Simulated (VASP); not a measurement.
Computed with PBE GGA, VASP's PBE PAW potentials (set 64) (plane waves; VASP).

A VASP calculation is set up with these files.

**INCAR**
```
ALGO  =  Normal
EDIFF  =  1E-7
EDIFFG  =  -0.01
ENCUT  =  480
GGA  =  PE
IBRION  =  2
ISIF  =  2
ISMEAR  =  0
LASPH  =  .True.
LCHARG  =  .False.
LMAXMIX  =  6
LREAL  =  .False.
LWAVE  =  .False.
NELM  =  100
NSW  =  30
PREC  =  Accurate
SIGMA  =  0.05
SYSTEM  =  EuS
```

### KPOINTS
```
Regular mesh
0
Gamma
 8 8 8
0 0 0
```

POSCAR:
```
EuS
1
   -0.0073448189     2.9379275562     2.9379275562
    2.9379275562    -0.0073448189     2.9379275562
    2.9305827373     2.9305827373     0.0000000000
Eu S
1 1
Direct
  0.0000000000   0.0000000000   0.0000000000
  0.5000000000   0.5000000000   0.5000000000
```

POTCAR, in this order: Eu_2 S (PBE.64 set). Program: vasp_std.

The run wrote:

### OSZICAR
```
       N       E                     dE             d eps       ncg     rms          rms(c)
DAV:   1     0.689316212478E+02    0.68932E+02   -0.56103E+03  2170   0.105E+03
DAV:   2    -0.504237713391E+01   -0.73974E+02   -0.69957E+02  3175   0.286E+02
DAV:   3    -0.108127926557E+02   -0.57704E+01   -0.56365E+01  3377   0.631E+01
DAV:   4    -0.109143848764E+02   -0.10159E+00   -0.10136E+00  3372   0.716E+00
DAV:   5    -0.109163553458E+02   -0.19705E-02   -0.19696E-02  3368   0.877E-01    0.137E+01
DAV:   6    -0.106190384909E+02    0.29732E+00   -0.89498E-01  3382   0.566E+00    0.960E+00
DAV:   7    -0.106341930988E+02   -0.15155E-01   -0.17403E-01  3572   0.280E+00    0.313E+00
DAV:   8    -0.106368364256E+02   -0.26433E-02   -0.23794E-02  3323   0.106E+00    0.122E-01
DAV:   9    -0.106372082051E+02   -0.37178E-03   -0.76286E-04  2721   0.238E-01    0.120E-01
DAV:  10    -0.106375328651E+02   -0.32466E-03   -0.48686E-04  2746   0.167E-01    0.716E-02
DAV:  11    -0.106375223462E+02    0.10519E-04   -0.74984E-05  3416   0.572E-02    0.217E-02
DAV:  12    -0.106375232538E+02   -0.90760E-06   -0.30512E-06  2637   0.149E-02    0.122E-02
DAV:  13    -0.106375232308E+02    0.23080E-07   -0.87497E-07  3667   0.801E-03
   1 F= -.10637523E+02 E0= -.10637523E+02  d E =-.106375E+02
```

File OUTCAR:
```
------------------------ aborting loop because EDIFF is reached ----------------------------------------
  FORCE on cell =-STRESS in cart. coord.  units (eV):
  Direction    XX          YY          ZZ          XY          YZ          ZX
  --------------------------------------------------------------------------------------
  Total        0.0051023      0.0051023     -0.0000063      0.0436221      0.0000000      0.0000000
  in kB        0.1611864      0.1611864     -0.0001983      1.3780558      0.0000000      0.0000000
  external PRESSURE =       0.1073915 kB  Pullay stress =       0.0000000 kB
  volume of cell :       50.72
      direct lattice vectors                 reciprocal lattice vectors
    -0.007344819  2.937927556  2.937927556    -0.169763586  0.169763586  0.170187995
     2.937927556 -0.007344819  2.937927556     0.169763586 -0.169763586  0.170187995
     2.930582737  2.930582737  0.000000000     0.170614531  0.170614531 -0.170187995
  FREE ENERGIE OF THE ION-ELECTRON SYSTEM (eV)
  ---------------------------------------------------
  free  energy   TOTEN  =       -10.6375232308 eV

  energy  without entropy=      -10.6375232308  energy(sigma->0) =      -10.63752323

 reached required accuracy - stopping structural energy minimisation
```
(Selected blocks of OUTCAR.)

File OUTCAR:
```
 val. band max:        1.9516347253   @ k =   0.0000   0.0000   0.0000

 cond. band min:       3.9532952280   @ k =   0.5000   0.5000   0.0000


 Fermi energy:         2.1848172224

 k-point     1 :       0.0000    0.0000    0.0000
  band No.  band energies     occupation
      1     -14.0866      2.00000
      2     -14.0866      2.00000
      3     -14.0865      2.00000
      4      -9.1208      2.00000
      5       1.9334      2.00000
      6       1.9424      2.00000
      7       1.9516      2.00000
      8       5.8807      0.00000
      9       5.9934      0.00000
     10       6.0209      0.00000
     11       6.0418      0.00000

 k-point     2 :       0.1250    0.0000    0.0000
  band No.  band energies     occupation
      1     -14.1729      2.00000
      2     -14.0914      2.00000
      3     -14.0911      2.00000
      4      -8.9648      2.00000
      5       1.3223      2.00000
      6       1.6678      2.00000
      7       1.6813      2.00000
      8       6.0095      0.00000
      9       6.2893      0.00000
     10       6.3208      0.00000
     11       6.6607      0.00000

 k-point     3 :       0.2500    0.0000    0.0000
  band No.  band energies     occupation
      1     -14.3658      2.00000
      2     -14.1028      2.00000
      3     -14.1020      2.00000
      4      -8.5923      2.00000
      5       0.2494      2.00000
      6       1.1479      2.00000
      7       1.1638      2.00000
      8       6.2386      0.00000
      9       7.0504      0.00000
     10       7.0828      0.00000
     11       8.1196      0.00000

 k-point     4 :       0.3750   -0.0000    0.0000
  band No.  band energies     occupation
      1     -14.5410      2.00000
      2     -14.1142      2.00000
      3     -14.1128      2.00000
      4      -8.2175      2.00000
      5      -0.5906      2.00000
      6       0.7385      2.00000
      7       0.7560      2.00000
      8       6.8835      0.00000
      9       8.1571      0.00000
...
```

The 4f electrons are frozen in the core of the lanthanide potential, so 4f levels, which can set the real gap, and their magnetism are missing.

The compound is EuS in the rock salt structure. This cell was strained or had an atom moved on purpose.
